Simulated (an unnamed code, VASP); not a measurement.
# GaP: VASP beside the unnamed code, part 2 of 2

One calculation is typed for both programs; each brings its own data sets. How far apart do they land? The cell is taken from a series of runs on this material, whose earlier steps may have relaxed, scaled, displaced or heated it; both programs get it as it stands.

VASP 6.6.1 and the unnamed code.

So far: The starting structure; the unnamed code: relaxation of cell and atoms, r2SCAN; VASP: relaxation of cell and atoms, r2SCAN.

### 3. VASP: relaxation of cell and atoms, r2SCAN (continued)

Level of this step: r2SCAN; plane waves and PAW (Ga_d, P) (VASP).

Numbers of over 12 decimals in the logs are rounded to 6 here.

From OUTCAR (step 3):

```text
ion  position               nearest neighbor table
   1  0.333  0.667  0.000-   4 2.36   4 2.36   3 2.36   4 2.36
   2  0.667  0.333  0.500-   3 2.36   3 2.36   4 2.36   3 2.36
   3  0.333  0.667  0.375-   2 2.36   2 2.36   1 2.36   2 2.36
   4  0.667  0.333  0.875-   1 2.36   1 2.36   2 2.36   1 2.36

  LATTYP: Found a hexagonal cell.
 ALAT       =     3.8500000000
 C/A-ratio  =     1.6329931610

 Subroutine GETGRP returns: Found 12 space group operations
 (whereof  6 operations were pure point group operations)

The static configuration has the point symmetry C_3v.
 The point group associated with its full space group is C_6v.

 Found     42 irreducible k-points:

   k-points           NKPTS =     42   k-points in BZ     NKDIM =     42   number of bands    NBANDS=     24

   dimension x,y,z NGX =    30 NGY =   30 NGZ =   48
   dimension x,y,z NGXF=    60 NGYF=   60 NGZF=   96

   ENCUT  =  550.0 eV  40.42 Ry    6.36 a.u.   7.36  7.36 12.02*2*pi/ulx,y,z

   NELECT =      36.0000    total number of electrons

 k-points in reciprocal lattice and weights: Automatic mesh
   0.00000000  0.00000000  0.00000000       0.002
   0.10000000  0.00000000  0.00000000       0.012
   0.20000000  0.00000000  0.00000000       0.012
   0.30000000 -0.00000000  0.00000000       0.012
   0.40000000 -0.00000000  0.00000000       0.012
   0.50000000  0.00000000  0.00000000       0.006
   0.10000000  0.10000000  0.00000000       0.012
   0.20000000  0.10000000  0.00000000       0.024
   0.30000000  0.10000000  0.00000000       0.024
[...]
0.40000000  0.20000000  0.40000000       0.024
   0.30000000  0.30000000  0.40000000       0.024

 average (electrostatic) potential at core
       1 -70.1896       2 -70.1896       3 -86.4502       4 -86.4502

 E-fermi :   5.4380

 k-point     1 :       0.0000    0.0000    0.0000
  band No.  band energies     occupation
    ...
     14       3.2708      2.00000
     15       3.2708      2.00000
     16       4.3741      2.00000
     17       4.5685      2.00000
     18       4.5685      2.00000
     19       6.3075      0.00000
     20       6.9216      0.00000
     21       8.5078      0.00000
     22       8.5078      0.00000
     23       8.9085      0.00000
    ...

 k-point     2 :       0.1000    0.0000    0.0000
  band No.  band energies     occupation
    ...
     14       2.4222      2.00000
     15       3.0509      2.00000
     16       3.6756      2.00000
     17       4.2384      2.00000
     18       4.4246      2.00000
     19       6.9666      0.00000
     20       7.4247      0.00000
     21       8.4498      0.00000
     22       8.7731      0.00000
     23       9.2206      0.00000
    ...

 k-point     3 :       0.2000    0.0000    0.0000
  band No.  band energies     occupation
    ...
     14       1.0538      2.00000
     15       2.1436      2.00000
     16       2.5811      2.00000
     17       3.8069      2.00000
     18       4.0676      2.00000
     19       7.0354      0.00000
     20       7.9469      0.00000
     21       9.2720      0.00000
     22       9.3087      0.00000
     23       9.3181      0.00000
    ...

  Total        0.0073980      0.0073980      0.0103700      0.0000000      0.0000000      0.0000000
  in kB        0.1464157      0.1464157      0.2052352      0.0000000      0.0000000      0.0000000
  external PRESSURE =       0.1660222 kB  Pullay stress =       0.0000000 kB

  energy-cutoff  :      550.00
  volume of cell :       80.95
      direct lattice vectors                 reciprocal lattice vectors
     3.841119508  0.000000000  0.000000000     0.260340767  0.150307812 -0.000000000
    -1.920559754  3.326507069  0.000000000     0.000000000  0.300615625  0.000000000
     0.000000000 -0.000000000  6.335648314     0.000000000  0.000000000  0.157837044

 POSITION                                       TOTAL-FORCE (eV/Angst)
 -----------------------------------------------------------------------------------
     -0.00000      2.21767      0.00352         0.000000     -0.000000      0.003079
      1.92056      1.10884      3.17135         0.000000     -0.000000      0.003079
     -0.00000      2.21767      2.37235        -0.000000      0.000000     -0.003079
      1.92056      1.10884      5.54017        -0.000000      0.000000     -0.003079
 -----------------------------------------------------------------------------------
    total drift:                               -0.000007      0.000005     -0.017010

  FREE ENERGIE OF THE ION-ELECTRON SYSTEM (eV)
  ---------------------------------------------------
  free  energy   TOTEN  =       -42.8897853167 eV

  energy  without entropy=      -42.8897853167  energy(sigma->0) =      -42.88978532

 reached required accuracy - stopping structural energy minimisation

 total charge
# of ion       s       p       d       tot
------------------------------------------
    1        0.830   0.846  10.018  11.694
    2        0.830   0.846  10.018  11.694
    3        1.008   1.543   0.000   2.551
    4        1.008   1.543   0.000   2.551
--------------------------------------------------
tot          3.675   4.777  20.037  28.489

[... 3 further parts left out ...]
```

CONTCAR:

```
GaP
   1.00000000000000
     3.8411195084854515    0.0000000000000000    0.0000000000000000
    -1.9205597542427257    3.3265070687819005    0.0000000000000000
     0.0000000000000000   -0.0000000000000000    6.3356483136464785
  Ga              P
     2     2
Direct
     0.3333333300000021    0.6666666699999979    0.0005558784347821
     0.6666666699999979    0.3333333300000021    0.5005558784347820
     0.3333333300000021    0.6666666699999979    0.3744441215652181
     0.6666666699999979    0.3333333300000021    0.8744441215652180
```

### 4. Side by side

Known differences besides the potentials themselves: VASP keeps PBE cores, the unnamed code makes them for the functional; the cutoff is 600 eV in the unnamed code and 550 eV in VASP; the unnamed code adds a Pulay correction to the stress that steers its cell, VASP none. Total energies have different zeros and are not compared.

Both answers:

| quantity | unnamed code | VASP | difference |
| --- | --- | --- | --- |
| volume (Å³) | 81.03 | 80.95 | +0.09 % |
| edge a after relaxation, in the typed setting (Å) | 3.842 | 3.841 | +0.03 % |
| edge c after relaxation, in the typed setting (Å) | 6.338 | 6.336 | +0.03 % |

### 5. Outcome

```json
{
 "difference in volume (relaxation of cell and atoms, r2SCAN)": "0.092 %"
}
```

In words: The difference in volume is 0.092 % (relaxation of cell and atoms, r2SCAN), within the 1.2 % picked in this series as the mark of a large difference, as far as the stopping tolerances let one tell. Such differences can come from data sets, numerical settings and the points named under the comparisons, not from the functional's error against experiment.

Run times and hardware (r2SCAN, GaP, 4 atoms, k-mesh 10×10×5), on shared hosts:

| program | run | cutoff | hardware | wall time |
| --- | --- | --- | --- | --- |
| VASP | cell relaxation | 550 eV | 2 MPI ranks of AMD EPYC 7571 | not given |
| unnamed code | cell relaxation and bands | 600 eV | 4 threads of Arm Neoverse V1 | 44 s |

[Lines on the potential files, build, host, timing and source positions are cut from VASP's logs without a mark.]

[Logs are printed without paths, hosts, clocks, repeated set-up lines and the standing remarks that a program may print on its own settings, such as how far it seeks lower states.]

[Hosts, paths, dates, database ids (printed as entryN), source tags and the programs' standing remarks are cut or masked in the printed files.]

[VASP runs that did not converge can be left out without a line of their own.]
